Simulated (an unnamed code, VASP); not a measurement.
# AlIn3N4 (random alloy of the wurtzite AlN-InN line, x = 0.75) in two plane-wave programs, part 2 of 2

One calculation is typed for both programs; each brings its own data sets. How far apart do they land? Of the first pair: The structure shown is the start of the unnamed-code relaxation below; VASP solves that cell, so the two are compared at the walk's first step.

VASP 6.6.1 and the unnamed code.

So far: Set-up; the unnamed code: relaxation, PBE.

### 3. VASP: single point, PBE, start cell, pair 1

Level of this step: PBE; plane waves and PAW (Al, N, In_d) (VASP).

The same cell, functional, mesh and smearing now go to VASP, with its own data sets.

Lines of VASP's logs that name or quote its potential files are left out.

Contents of INCAR:

```
SYSTEM = AlIn3N4
PREC = Accurate
ENCUT = 520
EDIFF = 1E-06
NELM = 120
ISMEAR = -1
SIGMA = 0.025
LREAL = Auto
ALGO = Normal
GGA = PE
NBANDS = 336
LORBIT = 11
LWAVE = .FALSE.
LCHARG = .FALSE.
ISIF = 2
LASPH = .TRUE.
GGA_COMPAT = .FALSE.
EFERMI = MIDGAP
KPAR = 4
```

Contents of POSCAR:

```
AlIn3N4
1.0
   10.4025000000      0.0000000000      0.0000000000
   -5.2012500000      9.0088300000      0.0000000000
    0.0000000000      0.0000000000     11.1950000000
Al N In
9 36 27
Direct
    0.0024406640      0.9986424430      0.9990620813
    0.1118394753      0.2235251414      0.7480303707
    0.0009683267      0.3318188932      0.9997766860
    0.9981099281      0.3338502336      0.5029656096
    0.1113595616      0.8901932881      0.2514962037
    0.6678410556      0.0003108062      0.0001429209
    0.7744809602      0.2168206082      0.2518624386
    0.6662729896      0.9997413649      0.5000267977
    0.7776094256      0.5550554290      0.2523805270
    0.1100106290      0.2241356536      0.0563912461
    0.0011455286      0.0032523646      0.3068155427
    0.1088136908      0.2218379079      0.5589280929
    0.0032004137      0.0019980397      0.8113979455
    0.1090086455      0.5549555270      0.0614470746
    0.9976340772      0.3318410937      0.3104778919
    0.1123178270      0.5551331305      0.5589102278
    0.9989883823      0.3337614318      0.8142474319
    0.1091700574      0.8863526118      0.0598838767
    0.0021147411      0.6673008593      0.3120768200
    0.1110851372      0.8899712837      0.5603573024
    0.9957147106      0.6634601830      0.8096025011
    0.4402187525      0.2215382020      0.0619830281
    0.3331541645      0.0004107082      0.3112282269
    0.4453103374      0.2224928209      0.5625189817
    0.3325842323      0.0009435187      0.8106386780
    0.4452856500      0.5545559190      0.0626887003
    0.3344799327      0.3349824561      0.3087985708
    0.4459925349      0.5574308762      0.5589638231
    0.3314643236      0.3358149726      0.8112282269
    0.4461605781      0.8847652803      0.0627065654
    0.3347877181      0.6662685388      0.3094238499
    0.4438173083      0.8900378851      0.5584635998
    0.3340979180      0.6685995851      0.8118356409
    0.7792175876      0.2227370258      0.0617239839
    0.6713559896      0.0009768194      0.3103171059
    0.7750493345      0.2210719927      0.5587226440
    0.6674331939      0.0021867435      0.8108798571
    0.7823209851      0.5611716505      0.0600625279
    0.6668663249      0.3348381532      0.3099330058
    0.7801403466      0.5553107340      0.5594015185
    0.6678084347      0.3359148746      0.8111567664
    0.7753223788      0.8902265888      0.0612505583
    0.6676319515      0.6654249220      0.3139883877
    0.7748207126      0.8863970127      0.5639928540
    0.6641662497      0.6639152920      0.8120589549
    0.1136190037      0.2205280819      0.2505672175
    0.9989468703      0.9991530532      0.5020276909
    0.1093353832      0.5546669212      0.2487717731
    0.1115495855      0.5593068134      0.7500937919
    0.0009196675      0.6680445740      0.0005359536
    0.9999422436      0.6694543021      0.5009200536
    0.1149681859      0.8922579292      0.7538990621
    0.3346081580      0.0019536388      0.0005627512
    0.4457323593      0.2239136492      0.2496025011
    0.3338455088      0.0002553051      0.4988030371
    0.4469534828      0.2226260236      0.7493255918
    0.3327223837      0.3334284252      0.9988923627
    0.4458729016      0.5568647649      0.2480393033
    0.3328554796      0.3334062248      0.4975524788
    0.4436621788      0.5526355809      0.7499330058
    0.3324257409      0.6649476125      0.0022778026
    0.4479530006      0.8896382771      0.2478606521
    0.3315797693      0.6678891710      0.5014202769
    0.4460449370      0.8889944643      0.7496739616
    0.7779275216      0.2215604024      0.7508798571
    0.6687664896      0.3291215396      0.9988387673
    0.6645673913      0.3340278371      0.5009021885
    0.7791253455      0.5560877495      0.7504957570
    0.6715621123      0.6691323957      0.0011790978
    0.7804979055      0.8912145084      0.2492809290
    0.6621470772      0.6627608691      0.4970522555
    0.7756627850      0.8859086030      0.7519874944
```

Contents of KPOINTS:

```
Automatic mesh
0
Gamma
2 2 1
0 0 0
```

PAW data sets: Al, N and In_d (PBE family, release 64).

The run is started by

```sh
mpirun -np 8 vasp_std
```

Numbers of over 12 decimals in the logs are rounded to 6 here.

The log of the run:

```text
[banner, memory and clock lines left out]
running    8 mpi-ranks, on    1 nodes
[...]
|                                                                             |
|           W    W    AA    RRRRR   N    N  II  N    N   GGGG   !!!           |
|           W    W   A  A   R    R  NN   N  II  NN   N  G    G  !!!           |
|           W    W  A    A  R    R  N N  N  II  N N  N  G       !!!           |
|           W WW W  AAAAAA  RRRRR   N  N N  II  N  N N  G  GGG   !            |
|           WW  WW  A    A  R   R   N   NN  II  N   NN  G    G                |
|           W    W  A    A  R    R  N    N  II  N    N   GGGG   !!!           |
|                                                                             |
|     For optimal performance we recommend to set                             |
|       NCORE = 2 up to number-of-cores-per-socket                            |
|     NCORE specifies how many cores store one orbital (NPAR=cpu/NCORE).      |
|     This setting can greatly improve the performance of VASP for DFT.       |
|     The default, NCORE=1 might be grossly inefficient on modern             |
|     multi-core architectures or massively parallel machines. Do your        |
|     Unfortunately you need to use the default for GW and RPA                |
|     calculations (for HF NCORE is supported but not extensively tested      |
|     yet).                                                                   |
|                                                                             |

 LDA part: xc-table for (Slater+PW92), standard interpolation
 POSCAR, INCAR and KPOINTS ok, starting setup
[...]
entering main loop
       N       E                     dE             d eps       ncg     rms          rms(c)
DAV:   1     0.852293277060E+04    0.85229E+04   -0.22768E+05  2688   0.218E+03
DAV:   2     0.181420135286E+04   -0.67087E+04   -0.65104E+04  2688   0.643E+02
DAV:   3    -0.104295304565E+03   -0.19185E+04   -0.17775E+04  2712   0.297E+02
DAV:   4    -0.474511129359E+03   -0.37022E+03   -0.36070E+03  3928   0.118E+02
[...]
DAV:  16    -0.410153690636E+03    0.14535E-05   -0.19657E-05  3496   0.185E-02    0.114E-02
DAV:  17    -0.410153689430E+03    0.12055E-05   -0.22889E-06  2032   0.143E-02    0.546E-03
DAV:  18    -0.410153688632E+03    0.79873E-06   -0.15779E-06  1640   0.501E-03
   1 F= -.41015369E+03 E0= -.41015351E+03  d E =-.358013E-03
```

From OUTCAR (step 3):

```text
 POSITION                                       TOTAL-FORCE (eV/Angst)
 -----------------------------------------------------------------------------------
     -5.16880      8.99660     11.18450        -0.438823      0.495620     -0.012255
      0.00080      2.01370      8.37420        -0.125898      0.062476      0.467001
     -1.71580      2.98930     11.19250         0.027667     -0.107849     -0.021629
      8.64640      3.00760      5.63070        -0.001649     -0.166675     -0.528812
     -3.47170      8.01960      2.81550        -0.091794     -0.120639     -0.120301
      6.94560      0.00280      0.00160         0.179348     -0.022120     -0.017546
      6.92880      1.95330      2.81960         0.411529      0.610308      0.023888
      1.73100      9.00650      5.59780         0.168364      0.125169     -0.023140
      5.20210      5.00040      2.82540         0.171959      0.167210     -0.290055
     -0.02140      2.01920      0.63130        -1.986383     -1.413475     -0.947481
     -0.00500      0.02930      3.43480         2.504237     -1.908991      0.103749
     -0.02190      1.99850      6.25720        -1.943419      1.445479      1.907024
      0.02290      0.01800      9.08360        -0.454171      2.197832      1.557061
     -1.75250      4.99950      0.68790         0.245578     -2.467239     -1.183642
[...]
-----------------------------------------------------------------------------------
    total drift:                                0.032751      0.077193     -0.083436

  FREE ENERGIE OF THE ION-ELECTRON SYSTEM (eV)
  ---------------------------------------------------
  free  energy   TOTEN  =      -410.1536886316 eV

  energy  without entropy=     -410.1533306182  energy(sigma->0) =     -410.15350962
```

The run ends at a pressure of 3.03 GPa, with forces up to 3.3 eV/Å.

### 4. Differences

Known differences besides the potentials themselves: the cutoff is 420 eV in the unnamed code and 520 eV in VASP (PREC = Accurate, projectors in real space). Total energies have different zeros and are not compared.

Forces on 9 of the 72 atoms, those with the largest forces and the largest differences (eV/Å; atoms numbered as in POSCAR):

```
atom         unnamed x, y, z            VASP x, y, z
 N10  -1.966, -1.404, -0.935  -1.986, -1.413, -0.947
 N11    2.488, -1.898, 0.108    2.504, -1.909, 0.104
 N12    -1.925, 1.435, 1.893    -1.943, 1.445, 1.907
 N15   -1.787, -1.299, 1.679   -1.805, -1.310, 1.695
 N18    -1.889, 1.923, 1.711    -1.905, 1.929, 1.723
 N19   -2.339, 1.423, -1.773   -2.355, 1.432, -1.785
 N35    -0.647, 2.403, 1.862    -0.649, 2.422, 1.878
 N42    0.185, 2.470, -1.902    0.182, 2.487, -1.916
 N43   2.078, -0.865, -1.958   2.093, -0.875, -1.963
```

The forces differ by 8.5 meV/Å r.m.s., which is 0.9 % of the r.m.s. force of 0.989 eV/Å (both taken over all components).

### 5. The unnamed code: relaxation, PBE

This run makes the geometry at which the two programs are then compared. The cell compared in this pair holds 1044.74 Å³, against 1049.13 Å³ for the pair before.

The structure compared here is the end of the unnamed-code relaxation.

This is the run of step 2 again, met here at its other cell.

### 6. VASP: single point, PBE, relaxed cell, pair 2

The same cell, functional, mesh and smearing now go to VASP, with its own data sets.

INCAR, as its differences from that of step 3:

```diff
@@ -2,3 +2,3 @@
 PREC = Accurate
-ENCUT = 520
+ENCUT = 600
 EDIFF = 1E-06
```

Contents of POSCAR:

```
AlIn3N4
1.0
   10.3998240000      0.0025980000      0.0011740000
   -5.1976620000      8.9940280000      0.0057020000
    0.0012630000      0.0078150000     11.1677980000
Al N In
9 36 27
Direct
    0.9977200000      0.0079100000      0.9995800000
    0.1041900000      0.2218400000      0.7562300000
    0.9948700000      0.3201100000      0.0015700000
    0.9918200000      0.3238500000      0.5013600000
    0.1035400000      0.8883200000      0.2433400000
    0.6792700000      0.0081700000      0.0049500000
    0.7848900000      0.2235600000      0.2513300000
    0.6744900000      0.0091600000      0.4952700000
    0.7834000000      0.5573500000      0.2460600000
    0.0894800000      0.2110600000      0.0530900000
    0.0093400000      0.9899300000      0.3086000000
    0.0932000000      0.2305800000      0.5790900000
    0.0101200000      0.0222700000      0.8241300000
    0.0976100000      0.5269800000      0.0555300000
    0.9793900000      0.3184500000      0.3264800000
    0.0949300000      0.5305600000      0.5516900000
    0.0074600000      0.3204600000      0.8277400000
    0.0972700000      0.9027700000      0.0688500000
    0.9917200000      0.6780100000      0.2916200000
    0.1084700000      0.8879900000      0.5632500000
    0.0023000000      0.6664000000      0.8160900000
    0.4455200000      0.2258000000      0.0593400000
    0.3085200000      0.9860300000      0.2977400000
    0.4479000000      0.2239900000      0.5543200000
    0.3342200000      0.9992600000      0.8132800000
    0.4437900000      0.5530500000      0.0565400000
    0.3266400000      0.3290100000      0.3131600000
    0.4459600000      0.5573800000      0.5588200000
    0.3095000000      0.3208300000      0.7999300000
    0.4720000000      0.9023600000      0.0570500000
    0.3309500000      0.6666100000      0.3068900000
    0.4701100000      0.9048100000      0.5508900000
    0.3316300000      0.6694700000      0.8066800000
    0.7928700000      0.2112000000      0.0729100000
    0.6807000000      0.0238400000      0.3211300000
    0.7873900000      0.2114300000      0.5537700000
    0.6696000000      0.0046500000      0.8339200000
    0.7767400000      0.5545700000      0.0766800000
    0.6930500000      0.3442200000      0.2927100000
    0.7777900000      0.5544300000      0.5570900000
    0.6698400000      0.3314100000      0.8146500000
    0.7909900000      0.9120800000      0.0502000000
    0.6800300000      0.6585100000      0.3000500000
    0.7665700000      0.9017000000      0.5554900000
    0.6698800000      0.6705500000      0.8107600000
    0.1021100000      0.2169500000      0.2471800000
    0.9980700000      0.0060900000      0.5016900000
    0.0997300000      0.5453400000      0.2509600000
    0.1049500000      0.5437600000      0.7502000000
    0.9999500000      0.6672900000      0.0094800000
    0.9997900000      0.6660400000      0.4894000000
    0.1088600000      0.8934800000      0.7564500000
    0.3316400000      0.9981000000      0.0063600000
    0.4477400000      0.2235700000      0.2517300000
    0.3319400000      0.9975200000      0.4936400000
    0.4441500000      0.2230500000      0.7497000000
    0.3210700000      0.3264300000      0.9952200000
    0.4471100000      0.5534200000      0.2495600000
    0.3207900000      0.3296800000      0.5070600000
    0.4428100000      0.5535400000      0.7514700000
    0.3323200000      0.6683600000      0.0005800000
    0.4522500000      0.8963900000      0.2508800000
    0.3315900000      0.6682200000      0.5008900000
    0.4543400000      0.8962400000      0.7488400000
    0.7848900000      0.2202700000      0.7503800000
    0.6761900000      0.3292000000      0.0099400000
    0.6754200000      0.3304800000      0.4906400000
    0.7796100000      0.5553500000      0.7495200000
    0.6737100000      0.6742500000      0.0043100000
    0.7829500000      0.8944300000      0.2468000000
    0.6695200000      0.6719600000      0.4952100000
    0.7822400000      0.8994100000      0.7537300000
```

KPOINTS is that of step 3.

The run is started by

```sh
mpirun -np 8 vasp_std
```

The log of the run:

```text
[banner, memory and clock lines left out]
running    8 mpi-ranks, on    1 nodes
[...]
[... a notice as in an earlier step ...]

 LDA part: xc-table for (Slater+PW92), standard interpolation
 POSCAR, INCAR and KPOINTS ok, starting setup
[...]
entering main loop
       N       E                     dE             d eps       ncg     rms          rms(c)
DAV:   1     0.910155013062E+04    0.91016E+04   -0.24648E+05  2688   0.240E+03
DAV:   2     0.203057261684E+04   -0.70710E+04   -0.68602E+04  2688   0.705E+02
DAV:   3    -0.536517770377E+02   -0.20842E+04   -0.19383E+04  2688   0.317E+02
DAV:   4    -0.480368237686E+03   -0.42672E+03   -0.41292E+03  3920   0.127E+02
[...]
DAV:  17    -0.419494765212E+03   -0.45069E-06   -0.13255E-05  3360   0.991E-03    0.900E-03
DAV:  18    -0.419494764142E+03    0.10694E-05   -0.14675E-06  1632   0.525E-03    0.643E-03
DAV:  19    -0.419494763457E+03    0.68556E-06   -0.68163E-07  1632   0.651E-03
   1 F= -.41949476E+03 E0= -.41949469E+03  d E =-.141199E-03
```

From OUTCAR (step 6):

```text
 POSITION                                       TOTAL-FORCE (eV/Angst)
 -----------------------------------------------------------------------------------
     10.33626      0.08155     11.16432        -0.004907      0.002486      0.001446
     -0.06854      2.00142      8.44681         0.002572      0.003145      0.001945
      8.68265      2.88168      0.02053         0.004401      0.003980     -0.002185
      8.63212      2.91921      5.60210         0.001504     -0.000627      0.000882
     -3.54008      7.99175      2.72276        -0.002369      0.004018      0.007095
      7.02183      0.07528      0.05612        -0.005064     -0.004772     -0.013362
      7.00105      2.01471      2.80900        -0.000149      0.005339     -0.000258
      6.96759      0.08801      5.53192         0.006220     -0.002694      0.002325
      5.25062      5.01678      2.75205        -0.004689      0.005584     -0.000569
     -0.16638      1.89893      0.59421        -0.019686     -0.011223     -0.017297
     -5.04780      8.90589      3.45204         0.028565     -0.014782     -0.005465
     -0.22848      2.07861      6.46858        -0.018111      0.010404      0.019783
     -0.00946      0.20676      9.20386         0.002380      0.022484      0.013545
     -1.72387      4.74036      0.62327        -0.000934     -0.025562     -0.012446
[...]
-----------------------------------------------------------------------------------
    total drift:                               -0.034505     -0.017640     -0.041310

  FREE ENERGIE OF THE ION-ELECTRON SYSTEM (eV)
  ---------------------------------------------------
  free  energy   TOTEN  =      -419.4947634567 eV

  energy  without entropy=     -419.4946222575  energy(sigma->0) =     -419.49469286
```

The run ends at a pressure of 0.02 GPa, with forces up to 0.033 eV/Å.

### 7. Side by side

What differs besides the data sets and the points named for the pairs above, as far as they apply: the cutoff is 420 eV in the unnamed code and 600 eV in VASP (PREC = Accurate, projectors in real space). Total energies have different zeros and are not compared.

Compared:

```
              quantity  unnamed  VASP  difference
        pressure (GPa)    0.00   0.02       -0.03
gap on the k mesh (eV)   0.385  0.377      +0.008
```

The largest component of a force difference here is 34 meV/Å. A gap on the mesh is an upper bound, since the band edges may lie between its points.

### 8. Results

| Property | Result |
| --- | --- |
| r.m.s. force difference (single point, PBE, start cell, pair 1) | 0.86 % of the r.m.s. force |
| difference in gap on the k mesh (single point, PBE, relaxed cell, pair 2) | 0.0077 eV |
| r.m.s. force difference (single point, PBE, relaxed cell, pair 2) | 11 meV/Å |

**Reading.** The r.m.s. force difference is 11 meV/Å (single point, PBE, relaxed cell, pair 2), within the 12 meV/Å picked in this series as the mark of a large difference. How closely two codes agree says nothing of how well the functional describes the real material.

[Lines on the potential files, build, host, timing and source positions are cut from VASP's logs without a mark.]

[Logs are printed without paths, hosts, clocks, repeated set-up lines and the standing remarks that a program may print on its own settings, such as how far it seeks lower states.]

[Hosts, paths, dates, database ids (printed as entryN), source tags and the programs' standing remarks are cut or masked in the printed files.]

[VASP runs that did not converge can be left out without a line of their own.]
